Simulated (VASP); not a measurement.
Method: PBEsol GGA, VASP's PBE PAW potentials (set 64) (plane waves; VASP).

Gaps are without spin-orbit coupling.

### Question
Order these relaxed crystals by band gap, smallest first: Te3As2, C2/m (12); AlAs, F-43m (216); TeO2, P2_12_12_1 (19); HgBr2, Cmc2_1 (36).

### Answer
Te3As2, C2/m (12) (0.19 eV), AlAs, F-43m (216) (1.34 eV), HgBr2, Cmc2_1 (36) (2.10 eV), TeO2, P2_12_12_1 (19) (2.93 eV)
